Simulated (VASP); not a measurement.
# Sr3Pb (Cmmm) in VASP: single point with PBEsol

Aim: the single point of Sr3Pb with PBEsol.

Everything below comes from runs of VASP 6.6.1. Logs are shortened: lines on timing, memory, paths and dates and some standing lists are left out, and cuts for length are marked.

## (1) The cell of the first run

The structure is orthorhombic, space group Cmmm (No. 65). Conventional cell: a = 7.418 Å, b = 7.644 Å, c = 5.325 Å, α = 90.00°, β = 90.00°, γ = 90.00°. Within 4.9 Å of Sr (site symmetry mmm) lie 4 Pb at 3.71 to 3.82 Å and 8 Sr at 3.77 Å. Sr (site symmetry 2/m) has 8 Sr at 3.71 to 3.82 Å and 4 Pb at 3.77 Å within 4.9 Å. Pb (site symmetry mmm) has 12 Sr at 3.71 to 3.82 Å within 4.9 Å.

## (2) Single point, PBEsol

INCAR

```
PREC = Accurate
ENCUT = 520
EDIFF = 1E-6
ISMEAR = 0
SIGMA = 0.05
LREAL = F
LASPH = T
NELM = 80
ALGO = Fast
ISIF = 2
LWAVE = F
LCHARG = F
GGA = PS
NBANDS = 30
```

KPOINTS

```
regular mesh
0
Gamma
  6 6 6
```

POSCAR

```
Sr3Pb
1.0
    5.3250993650      0.0000000000      0.0000000000
    0.0000000000      5.3250993650      0.0798764905
    0.0000000000      0.0798764905      5.3250993650
Sr Pb
3 1
Direct
    0.0000000000      0.5000000000      0.5000000000
    0.5000000000      0.5000000000      0.0000000000
    0.5000000000      0.0000000000      0.5000000000
    0.0000000000      0.0000000000      0.0000000000
```

Potentials or basis: VASP PAW PBE potentials, release 64 (Sr_sv, Pb_d).

The run is started by

```
$ cat potpaw_PBE.64/Sr_sv/POTCAR potpaw_PBE.64/Pb_d/POTCAR > POTCAR
$ mpirun -np 1 vasp_std > vasp.out
```

OUTCAR:

```text
PREC = Accurate
   ENCUT = 520
   EDIFF = 1E-6
   ISMEAR = 0
   LREAL = F
   LASPH = T
   NELM = 80
   ISIF = 2
   GGA = PS

 ion  position               nearest neighbor table
   1  0.000  0.500  0.500-   4 3.71   4 3.71   2 3.77   2 3.77   3 3.77   3 3.77   2 3.77   3 3.77
                             2 3.77   3 3.77   4 3.82   4 3.82
   2  0.500  0.500  0.000-   3 3.71   3 3.71   1 3.77   1 3.77   4 3.77   4 3.77   1 3.77   4 3.77
                             1 3.77   4 3.77   3 3.82   3 3.82
   3  0.500  0.000  0.500-   2 3.71   2 3.71   1 3.77   4 3.77   1 3.77   4 3.77   1 3.77   4 3.77
                             4 3.77   1 3.77   2 3.82   2 3.82
   4  0.000  0.000  0.000-   1 3.71   1 3.71   2 3.77   3 3.77   3 3.77   2 3.77   2 3.77   3 3.77
                             3 3.77   2 3.77   1 3.82   1 3.82

  LATTYP: Found a base centered orthorhombic cell.
 ALAT       =     7.4178653268
 B/A-ratio  =     1.0304568528
 C/A-ratio  =     0.7178749048

  Lattice vectors:

 A1 = (   0.0000000000,  -0.0798764905,  -5.3250993650)
 A2 = (   0.0000000000,   5.3250993650,   0.0798764905)
 A3 = (   5.3250993650,   0.0000000000,   0.0000000000)

Analysis of symmetry for initial positions (statically):
=====================================================================
 Subroutine PRICEL returns:
 Original cell was already a primitive cell.

 Routine SETGRP: Setting up the symmetry group for a
 base centered orthorhombic supercell.

 Subroutine GETGRP returns: Found  8 space group operations
 (whereof  8 operations were pure point group operations)
 out of a pool of  8 trial point group operations.

The static configuration has the point symmetry D_2h.

Analysis of symmetry for dynamics (positions and initial velocities):
=====================================================================
 Subroutine PRICEL returns:
 Original cell was already a primitive cell.

 Routine SETGRP: Setting up the symmetry group for a
 base centered orthorhombic supercell.

 Subroutine GETGRP returns: Found  8 space group operations
 (whereof  8 operations were pure point group operations)
 out of a pool of  8 trial point group operations.

The dynamic configuration has the point symmetry D_2h.

 Subroutine INISYM returns: Found  8 space group operations
 (whereof  8 operations are pure point group operations),
 and found     1 'primitive' translations

----------------------------------------------------------------------------------------

                                     Primitive cell

  volume of cell :     150.9682

  direct lattice vectors                    reciprocal lattice vectors
     5.325099365  0.000000000  0.000000000     0.187789923  0.000000000  0.000000000
     0.000000000  5.325099365  0.079876490     0.000000000  0.187832185 -0.002817483
     0.000000000  0.079876490  5.325099365     0.000000000 -0.002817483  0.187832185

  length of vectors
     5.325099365  5.325698405  5.325698405     0.187789923  0.187853315  0.187853315

  position of ions in fractional coordinates (direct lattice)
     0.000000000  0.500000000  0.500000000
     0.500000000  0.500000000  0.000000000
     0.500000000  0.000000000  0.500000000
     0.000000000  0.000000000  0.000000000

  ion indices of the primitive-cell ions
   primitive index   ion index
                 1           1
                 2           2
                 3           3
                 4           4

----------------------------------------------------------------------------------------

 KPOINTS: regular mesh

Automatic generation of k-mesh.
 Grid dimensions read from file:
 generate k-points for:    6    6    6

 Generating k-lattice:

  Cartesian coordinates                     Fractional coordinates (reciprocal lattice)
     0.031298321  0.000000000  0.000000000     0.166666667  0.000000000  0.000000000
     0.000000000  0.031305364 -0.000469580     0.000000000  0.166666667  0.000000000
     0.000000000 -0.000469580  0.031305364     0.000000000  0.000000000  0.166666667

  Length of vectors
     0.031298321  0.031308886  0.031308886

  Shift w.r.t. Gamma in fractional coordinates (k-lattice)
     0.000000000  0.000000000  0.000000000

 Subroutine IBZKPT returns following result:
 ===========================================

 Found     52 irreducible k-points:

 Following reciprocal coordinates:
            Coordinates               Weight
  0.000000  0.000000  0.000000      1.000000
  0.166667  0.000000  0.000000      2.000000
  0.333333  0.000000  0.000000      2.000000
  0.500000  0.000000  0.000000      1.000000
  0.000000  0.166667  0.000000      4.000000
  0.166667  0.166667  0.000000      8.000000
[... 16 lines left out ...]
  0.333333  0.333333  0.166667      8.000000
  0.500000  0.333333  0.166667      4.000000
 [... further k-points ...]
   k-points           NKPTS =     52   k-points in BZ     NKDIM =     52   number of bands    NBANDS=     30
   number of dos      NEDOS =    301   number of ions     NIONS =      4
   total plane-waves  NPLWV =  64000
   dimension x,y,z NGX =    40 NGY =   40 NGZ =   40
   dimension x,y,z NGXF=    80 NGYF=   80 NGZF=   80
   ions per type =               3   1
   NGX,Y,Z   is equivalent  to a cutoff of  12.49, 12.49, 12.49 a.u.
   NGXF,Y,Z  is equivalent  to a cutoff of  24.98, 24.97, 24.97 a.u.
 SYSTEM =  unknown system
   PREC   = accura    normal or accurate (medium, high low for compatibility)
   ISTART =      0    job   : 0-new  1-cont  2-samecut
   ICHARG =      2    charge: 1-file 2-atom 10-const
   ISPIN  =      1    spin polarized calculation?
   LNONCOLLINEAR =      F non collinear calculations
   LSORBIT =      F    spin-orbit coupling
   LASPH  =      T    aspherical Exc in radial PAW
   ENCUT  =  520.0 eV  38.22 Ry    6.18 a.u.   9.90  9.90  9.90*2*pi/ulx,y,z
   NELM   =     80;   NELMIN=  2; NELMDL= -5     # of ELM steps
   EDIFF  = 0.1E-05   stopping-criterion for ELM
   LREAL  =      F    real-space projection
   EDIFFG = 0.1E-04   stopping-criterion for IOM
   NSW    =      0    number of steps for IOM
   IBRION =     -1    ionic relax: 0-MD 1-quasi-New 2-CG
   NFREE  =      0    steps in history (QN), initial steepest desc. (CG)
   ISIF   =      2    stress and relaxation
   ISYM   =      2    0-nonsym 1-usesym 2-fastsym
   POTIM  = 0.5000    time-step for ionic-motion
   TEBEG  =    0.0;   TEEND  =   0.0 temperature during run
   PSTRESS=    0.0 pullay stress
   NELECT =      44.0000    total number of electrons
   NUPDOWN=      -1.0000    fix difference up-down
   EMIN   =  10.00;   EMAX   =-10.00  energy-range for DOS
   EFERMI =   0.00;   METHOD = LEGACY
   ISMEAR =     0;   SIGMA  =   0.05  broadening in eV -4-tet -1-fermi 0-gaus
   EFERMI_NEDOS =   21; number of points for ismear=-14 and -15
   IALGO  =     68    algorithm
   IMIX   =      4    mixing-type and parameters
     AMIX     =   0.40;   BMIX     =  1.00
     AMIX_MAG =   1.60;   BMIX_MAG =  1.00
  volume/ion in A,a.u.               =      37.74       254.70
  Fermi-wavevector in a.u.,A,eV,Ry     =   1.085419  2.051144 16.029479  1.178133
  Thomas-Fermi vector in A             =   2.221532
   LORBIT       =      0    0 simple, 1 ext, 2 COOP (PROOUT), +10 PAW based schemes
   GGA     = PS    functional components
   LHFCALC =     F    Hartree Fock is set to
   AEXX    =    0.0000 exact exchange contribution
   IVDW    =     0    specifies the selected vdW correction
   LEPSILON=     F    determine dielectric tensor
   LRPA    =     F    only Hartree local field effects (RPA)
 non-spin polarized calculation
 RMM-DIIS sequential band-by-band and
 Gauss-broadening in eV      SIGMA  =   0.05
  energy-cutoff  :      520.00
  volume of cell :      150.97
 maximum number of plane-waves:      4088
 NGX is ok and might be reduce to    40
   NGX = 19   NGY = 19   NGZ = 19

 number of electron      44.0000006 magnetization

 Free energy of the ion-electron system (eV)
  ---------------------------------------------------
  ext. energy  EPLUGINS =         0.00000000
  ---------------------------------------------------
  free energy    TOTEN  =       -10.86902048 eV

  energy without entropy =      -10.86552376  energy(sigma->0) =      -10.86727212

 E-fermi :   3.2238     XC(G=0):  -8.8183

 val. band max:        3.2223519484   @ k =   0.3333   0.5000   0.3333
 cond. band min:       3.2261410839   @ k =   0.3333  -0.3333   0.3333
 fundamental gap:      0.0037891355
 Fermi energy:         3.2238234305

 k-point     1 :       0.0000    0.0000    0.0000
  band No.  band energies     occupation
      1     -32.7072      2.00000
      2     -32.6336      2.00000
      3     -32.6317      2.00000
      4     -14.9874      2.00000
      5     -14.9539      2.00000
      6     -14.9247      2.00000
[... 22 lines left out ...]
     29       7.0518      0.00000
     30       7.2096      0.00000

 k-point     2 :       0.1667    0.0000    0.0000
  band No.  band energies     occupation
      1     -32.7029      2.00000
      2     -32.6360      2.00000
      3     -32.6336      2.00000
      4     -14.9723      2.00000
      5     -14.9291      2.00000
      6     -14.9080      2.00000
[... 22 lines left out ...]
     29       6.9346      0.00000
     30       7.1890      0.00000

 k-point     3 :       0.3333    0.0000    0.0000
  band No.  band energies     occupation
      1     -32.6920      2.00000
      2     -32.6468      2.00000
      3     -32.6335      2.00000
      4     -14.9374      2.00000
      5     -14.8669      2.00000
      6     -14.8587      2.00000
[... 22 lines left out ...]
     29       6.4141      0.00000
     30       6.9600      0.00000

 k-point     4 :       0.5000    0.0000    0.0000
  band No.  band energies     occupation
      1     -32.6837      2.00000
      2     -32.6550      2.00000
      3     -32.6334      2.00000
      4     -14.9162      2.00000
      5     -14.8386      2.00000
      6     -14.7701      2.00000
[... 616 lines left out ...]
     29       6.5513      0.00000
     30       6.8668      0.00000

 k-point    23 :       0.3333    0.3333    0.1667
  band No.  band energies     occupation
      1     -32.6777      2.00000
      2     -32.6503      2.00000
      3     -32.6439      2.00000
      4     -15.0049      2.00000
      5     -14.8608      2.00000
      6     -14.8156      2.00000
[... 22 lines left out ...]
     29       6.5683      0.00000
     30       6.9923      0.00000

 k-point    24 :       0.5000    0.3333    0.1667
  band No.  band energies     occupation
      1     -32.6713      2.00000
      2     -32.6548      2.00000
      3     -32.6456      2.00000
      4     -15.0036      2.00000
      5     -14.8938      2.00000
      6     -14.8092      2.00000
[... 22 lines left out ...]
     29       6.3236      0.00000
     30       6.5944      0.00000

 [... further k-points ...]

------------------------ aborting loop because EDIFF is reached ----------------------------------------

  FORCE on cell =-STRESS in cart. coord.  units (eV):
  Direction    XX          YY          ZZ          XY          YZ          ZX
  --------------------------------------------------------------------------------------
  -------------------------------------------------------------------------------------
  Total        0.0264955      0.0599437      0.0599437      0.0000000     -0.6062378      0.0000000
  in kB        0.2811884      0.6361632      0.6361632      0.0000000     -6.4338097      0.0000000
  external PRESSURE =       0.5178382 kB  Pullay stress =       0.0000000 kB

 VOLUME and BASIS-vectors are now :
 -----------------------------------------------------------------------------
  energy-cutoff  :      520.00
  volume of cell :      150.97
      direct lattice vectors                 reciprocal lattice vectors
     5.325099365  0.000000000  0.000000000     0.187789923  0.000000000  0.000000000
     0.000000000  5.325099365  0.079876490     0.000000000  0.187832185 -0.002817483
     0.000000000  0.079876490  5.325099365     0.000000000 -0.002817483  0.187832185

 POSITION                                       TOTAL-FORCE (eV/Angst)
 -----------------------------------------------------------------------------------
      0.00000      2.70249      2.70249         0.000000      0.000000      0.000000
      2.66255      2.66255      0.03994         0.000000     -0.000000     -0.000000
      2.66255      0.03994      2.66255         0.000000      0.000000     -0.000000
      0.00000      0.00000      0.00000         0.000000      0.000000      0.000000
 -----------------------------------------------------------------------------------
    total drift:                               -0.000000     -0.000000     -0.000000

  FREE ENERGIE OF THE ION-ELECTRON SYSTEM (eV)
  ---------------------------------------------------
  free  energy   TOTEN  =       -10.8690204767 eV

  energy  without entropy=      -10.8655237650  energy(sigma->0) =      -10.86727212
```

Run time: 13 min. Hardware: 1 thread of Intel Xeon 8259CL, shared host; peak memory 0.38 GiB.

Results:

```
Free energy            : -10.8690 eV
Pressure               : 0.1 GPa
Band gap on the k mesh : zero (bands 22 and 23 overlap by 0.63 eV)
```

Stress tensor (GPa, compression positive):
```
 0.03  0.00  0.00
 0.00  0.06 -0.64
 0.00 -0.64  0.06
```

Levels at points of the mesh, in eV from the Fermi level:
| k point | band 18 | band 19 | band 20 | band 21 | band 22 | band 23 | band 24 | band 25 | band 26 | band 27 |
| --- | --- | --- | --- | --- | --- | --- | --- | --- | --- | --- |
| (0.00, 0.00, 0.00) | -8.08 | -2.17 | 0.09 | 0.10 | 0.10 | 0.11 | 0.11 | 0.76 | 0.80 | 0.86 |
| (0.50, 0.00, 0.00) | -7.74 | -2.93 | -0.61 | -0.55 | -0.47 | 0.97 | 1.22 | 1.28 | 1.92 | 1.96 |
| (0.00, 0.50, 0.00) | -7.74 | -2.93 | -0.59 | -0.58 | -0.46 | 0.97 | 1.22 | 1.28 | 1.94 | 1.95 |
| (0.50, 0.50, 0.00) | -7.61 | -2.05 | -2.05 | -0.79 | -0.49 | 1.25 | 1.33 | 1.38 | 2.20 | 2.22 |
| (0.00, 0.50, 0.50) | -7.61 | -2.11 | -1.99 | -0.78 | -0.49 | 1.24 | 1.29 | 1.42 | 2.20 | 2.24 |
| (0.50, 0.50, 0.50) | -7.68 | -0.96 | -0.92 | -0.87 | -0.58 | -0.52 | -0.46 | 1.17 | 2.64 | 2.75 |

Caveat: the PAW data sets were made with another functional, which shifts forces and pressure a little; spin-orbit coupling is left out, which moves the levels of the heavy elements.
